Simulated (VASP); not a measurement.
These are PBEsol GGA, VASP's PBE PAW potentials (set 64) (plane waves; VASP 6.6.1) values and carry that method's errors.

VASP ran on this input.

KPOINTS:
```
Automatic
0
G
 7 7 7
0 0 0
```

**POSCAR**
```
V3Si
1
    4.5843073625     0.0000000000     0.0000000000
    0.0000000000     4.5843073625     0.0000000000
    0.0000000000     0.0000000000     4.5843073625
V Si
6 2
Direct
  0.2500000000   0.0000000000   0.5000000000
  0.5000000000   0.2500000000   0.0000000000
  0.5000000000   0.7500000000   0.0000000000
  0.7500000000   0.0000000000   0.5000000000
  0.0000000000   0.5000000000   0.7500000000
  0.0000000000   0.5000000000   0.2500000000
  0.5000000000   0.5000000000   0.5000000000
  0.0000000000   0.0000000000   0.0000000000
```

INCAR:
```
SYSTEM = V3Si
PREC = Accurate
ENCUT = 500
EDIFF = 1E-6
NELM = 100
ALGO = Normal
LREAL = .FALSE.
LASPH = .TRUE.
ISMEAR = 1
SIGMA = 0.1
GGA = PS
LMAXMIX = 4
LWAVE = .FALSE.
LCHARG = .FALSE.
IBRION = 2
ISIF = 3
NSW = 40
EDIFFG = -0.02
PSTRESS = 200
```

POTCAR, in this order: V_sv Si (PBE.64 set). Program: vasp_std.

The resulting files:

**OUTCAR**
```
 ion  position               nearest neighbor table
   1  0.250  0.000  0.500-   4 2.29   4 2.29   8 2.56   8 2.56   7 2.56   7 2.56   2 2.81   2 2.81
                             3 2.81   5 2.81   5 2.81   6 2.81   6 2.81   3 2.81
   2  0.500  0.250  0.000-   3 2.29   3 2.29   8 2.56   7 2.56   7 2.56   8 2.56   4 2.81   1 2.81
                             4 2.81   5 2.81   6 2.81   5 2.81   6 2.81   1 2.81
   3  0.500  0.750  0.000-   2 2.29   2 2.29   8 2.56   7 2.56   7 2.56   8 2.56   4 2.81   1 2.81
                             4 2.81   5 2.81   6 2.81   5 2.81   6 2.81   1 2.81
   4  0.750  0.000  0.500-   1 2.29   1 2.29   8 2.56   8 2.56   7 2.56   7 2.56   3 2.81   2 2.81
                             3 2.81   5 2.81   5 2.81   6 2.81   6 2.81   2 2.81
   5  0.000  0.500  0.750-   6 2.29   6 2.29   8 2.56   7 2.56   8 2.56   7 2.56   3 2.81   4 2.81
                             1 2.81   4 2.81   1 2.81   2 2.81   3 2.81   2 2.81
   6  0.000  0.500  0.250-   5 2.29   5 2.29   8 2.56   7 2.56   8 2.56   7 2.56   3 2.81   4 2.81
                             1 2.81   4 2.81   1 2.81   2 2.81   3 2.81   2 2.81
   7  0.500  0.500  0.500-   1 2.56   2 2.56   3 2.56   4 2.56   5 2.56   6 2.56   2 2.56   3 2.56
                             1 2.56   4 2.56   5 2.56   6 2.56
   8  0.000  0.000  0.000-   1 2.56   2 2.56   3 2.56   4 2.56   5 2.56   6 2.56   1 2.56   4 2.56
                             5 2.56   6 2.56   2 2.56   3 2.56
  LATTYP: Found a simple cubic cell.
 ALAT       =     4.5843073625
 Subroutine PRICEL returns:
 Original cell was already a primitive cell.
 Subroutine GETGRP returns: Found 48 space group operations
The static configuration has the point symmetry T_h .
 The point group associated with its full space group is O_h .
The dynamic configuration has the point symmetry T_h .
 Subroutine INISYM returns: Found 48 space group operations
 Subroutine IBZKPT returns following result:
 Found     20 irreducible k-points:

 Following reciprocal coordinates:
            Coordinates               Weight
  0.000000  0.000000  0.000000      1.000000
  0.142857  0.000000  0.000000      6.000000
  0.285714  0.000000  0.000000      6.000000
  0.428571  0.000000  0.000000      6.000000
  0.142857  0.142857  0.000000     12.000000
  0.285714  0.142857  0.000000     24.000000
  0.428571  0.142857  0.000000     24.000000
  0.285714  0.285714  0.000000     12.000000
  0.428571  0.285714  0.000000     24.000000
  0.428571  0.428571  0.000000     12.000000
  0.142857  0.142857  0.142857      8.000000
  0.285714  0.142857  0.142857     24.000000
  0.428571  0.142857  0.142857     24.000000
  0.285714  0.285714  0.142857     24.000000
  0.428571  0.285714  0.142857     48.000000
  0.428571  0.428571  0.142857     24.000000
  0.285714  0.285714  0.285714      8.000000
  0.428571  0.285714  0.285714     24.000000
  0.428571  0.428571  0.285714     24.000000
  0.428571  0.428571  0.428571      8.000000
   k-points           NKPTS =     20   k-points in BZ     NKDIM =     20   number of bands    NBANDS=     51
   number of dos      NEDOS =    301   number of ions     NIONS =      8
   total plane-waves  NPLWV =  46656
   dimension x,y,z NGX =    36 NGY =   36 NGZ =   36
   dimension x,y,z NGXF=    72 NGYF=   72 NGZF=   72
   ions per type =               6   2
   PREC   = accura    normal or accurate (medium, high low for compatibility)
   ISTART =      0    job   : 0-new  1-cont  2-samecut
   ICHARG =      2    charge: 1-file 2-atom 10-const
   ISPIN  =      1    spin polarized calculation?
   LNONCOLLINEAR =      F non collinear calculations
   LSORBIT =      F    spin-orbit coupling
   INIWAV =      1    electr: 0-lowe 1-rand  2-diag
   ENCUT  =  500.0 eV  36.75 Ry    6.06 a.u.   8.36  8.36  8.36*2*pi/ulx,y,z
   NELM   =    100;   NELMIN=  2; NELMDL= -5     # of ELM steps
   EDIFF  = 0.1E-05   stopping-criterion for ELM
   LREAL  =      F    real-space projection
   NLSPLINE    = F    spline interpolate recip. space projectors
   LMAXMIX     =    4 max onsite mixed and CHGCAR
   VOSKOWN=      0    Vosko Wilk Nusair interpolation
   EDIFFG = -.2E-01   stopping-criterion for IOM
   NSW    =     40    number of steps for IOM
   NBLOCK =      1;   KBLOCK =     40    inner block; outer block
   IBRION =      2    ionic relax: 0-MD 1-quasi-New 2-CG
...
```

OSZICAR:
```
       N       E                     dE             d eps       ncg     rms          rms(c)
DAV:   1     0.133952254211E+04    0.13395E+04   -0.48733E+04  2048   0.187E+03
DAV:   2     0.274091509167E+01   -0.13368E+04   -0.13168E+04  2040   0.646E+02
DAV:   3    -0.809842051589E+02   -0.83725E+02   -0.81715E+02  2638   0.173E+02
DAV:   4    -0.832839386337E+02   -0.22997E+01   -0.22703E+01  2552   0.276E+01
DAV:   5    -0.833256069735E+02   -0.41668E-01   -0.41575E-01  2472   0.372E+00    0.590E+01
DAV:   6    -0.736800522440E+02    0.96456E+01   -0.72795E+01  2330   0.521E+01    0.805E+00
DAV:   7    -0.733654447472E+02    0.31461E+00   -0.28105E+00  2407   0.106E+01    0.733E+00
DAV:   8    -0.732724895235E+02    0.92955E-01   -0.35774E-01  2375   0.222E+00    0.671E-01
DAV:   9    -0.732687890894E+02    0.37004E-02   -0.19161E-02  2616   0.625E-01    0.493E-01
DAV:  10    -0.732679453992E+02    0.84369E-03   -0.29099E-03  2538   0.361E-01    0.138E-01
DAV:  11    -0.732679582387E+02   -0.12840E-04   -0.10710E-04  2552   0.653E-02    0.463E-02
DAV:  12    -0.732679487701E+02    0.94686E-05   -0.10017E-05  2274   0.204E-02    0.204E-02
DAV:  13    -0.732679501842E+02   -0.14141E-05   -0.30250E-06  1840   0.641E-03    0.407E-03
DAV:  14    -0.732679500036E+02    0.18057E-06   -0.71428E-08  1384   0.186E-03
   1 F= -.61241413E+02 E0= -.61239496E+02  d E =-.612414E+02
       N       E                     dE             d eps       ncg     rms          rms(c)
DAV:   1    -0.874171072567E+02   -0.14149E+02   -0.36889E+02  2064   0.163E+02    0.550E+01
DAV:   2    -0.722226717561E+02    0.15194E+02   -0.85811E+01  2136   0.676E+01    0.921E+00
DAV:   3    -0.718441963743E+02    0.37848E+00   -0.16512E+00  2342   0.845E+00    0.611E+00
DAV:   4    -0.716665012683E+02    0.17770E+00   -0.13434E+00  2125   0.415E+00    0.113E+00
DAV:   5    -0.716408399648E+02    0.25661E-01   -0.75616E-02  2264   0.141E+00    0.112E+00
DAV:   6    -0.716345830538E+02    0.62569E-02   -0.13324E-02  2360   0.491E-01    0.340E-01
DAV:   7    -0.716311093636E+02    0.34737E-02   -0.24156E-02  2314   0.500E-01    0.153E-01
DAV:   8    -0.716311339715E+02   -0.24608E-04   -0.51526E-04  2411   0.123E-01    0.150E-01
DAV:   9    -0.716310961396E+02    0.37832E-04   -0.71151E-05  2159   0.349E-02    0.272E-02
DAV:  10    -0.716310827212E+02    0.13418E-04   -0.14059E-04  2369   0.487E-02    0.601E-02
DAV:  11    -0.716310810734E+02    0.16478E-05   -0.11955E-05  1864   0.181E-02    0.192E-02
DAV:  12    -0.716310811172E+02   -0.43816E-07   -0.54851E-07  1255   0.374E-03
   2 F= -.60880691E+02 E0= -.60878961E+02  d E =0.360722E+00
       N       E                     dE             d eps       ncg     rms          rms(c)
DAV:   1    -0.806753902729E+02   -0.90443E+01   -0.18221E+02  2115   0.121E+02    0.328E+01
DAV:   2    -0.734189762892E+02    0.72564E+01   -0.63212E+01  2109   0.503E+01    0.642E+00
DAV:   3    -0.730457988142E+02    0.37318E+00   -0.19387E+00  2129   0.770E+00    0.256E+00
DAV:   4    -0.729615621140E+02    0.84237E-01   -0.73972E-01  2243   0.277E+00    0.102E+00
DAV:   5    -0.729486990305E+02    0.12863E-01   -0.71934E-02  2371   0.148E+00    0.592E-01
DAV:   6    -0.729484428785E+02    0.25615E-03   -0.60351E-03  2635   0.524E-01    0.112E-01
DAV:   7    -0.729482133936E+02    0.22948E-03   -0.12251E-03  2339   0.117E-01    0.488E-02
DAV:   8    -0.729482211901E+02   -0.77965E-05   -0.37268E-05  2157   0.339E-02    0.173E-02
DAV:   9    -0.729482215746E+02   -0.38445E-06   -0.17462E-05  1973   0.173E-02    0.531E-03
DAV:  10    -0.729482215059E+02    0.68665E-07   -0.13720E-06  1502   0.604E-03
   3 F= -.61357496E+02 E0= -.61355896E+02  d E =-.116083E+00
```

OUTCAR:
```
------------------------ aborting loop because EDIFF is reached ----------------------------------------
  FORCE on cell =-STRESS in cart. coord.  units (eV):
  Direction    XX          YY          ZZ          XY          YZ          ZX
  --------------------------------------------------------------------------------------
  Total       11.4422586     11.4422586     11.4422586     -0.0000000      0.0000000      0.0000000
  in kB      197.4381781    197.4381781    197.4381781     -0.0000000      0.0000000      0.0000000
  external PRESSURE =      -2.5618219 kB  Pullay stress =     200.0000000 kB
  volume of cell :       92.85
      direct lattice vectors                 reciprocal lattice vectors
     4.528250067 -0.000000000  0.000000000     0.220835860  0.000000000 -0.000000000
    -0.000000000  4.528250067 -0.000000000     0.000000000  0.220835860  0.000000000
     0.000000000 -0.000000000  4.528250067    -0.000000000  0.000000000  0.220835860
  FREE ENERGIE OF THE ION-ELECTRON SYSTEM (eV)
  ---------------------------------------------------
  free  energy   TOTEN  =       -72.9482215059 eV

  energy  without entropy=      -72.9434219567  energy(sigma->0) =      -72.94662166
  enthalpy is  TOTEN    =       -61.3574960294 eV   P V=       11.5907254765

 reached required accuracy - stopping structural energy minimisation
```
(Selected blocks of OUTCAR.)

### CONTCAR
```
V3Si
   1.00000000000000
     4.5282500665634959   -0.0000000000000000    0.0000000000000000
    -0.0000000000000000    4.5282500665634959   -0.0000000000000000
     0.0000000000000000   -0.0000000000000000    4.5282500665634959
  V               Si
     6     2
Direct
     0.2500000000000000    0.0000000000000000    0.5000000000000000
     0.5000000000000000    0.2500000000000000    0.0000000000000000
     0.5000000000000000    0.7500000000000000    0.0000000000000000
     0.7500000000000000    0.0000000000000000    0.5000000000000000
     0.0000000000000000    0.5000000000000000    0.7500000000000000
     0.0000000000000000    0.5000000000000000    0.2500000000000000
     0.5000000000000000    0.5000000000000000    0.5000000000000000
     0.0000000000000000    0.0000000000000000    0.0000000000000000
```

Energy and stress use the plane-wave basis of the starting cell.

The compound is V3Si in the A15 structure. This run relaxes it under an external pressure of 20 GPa. Symmetry was kept, so distortions that lower it aren't found. The run is not spin-polarised, so no magnetic state was tried.
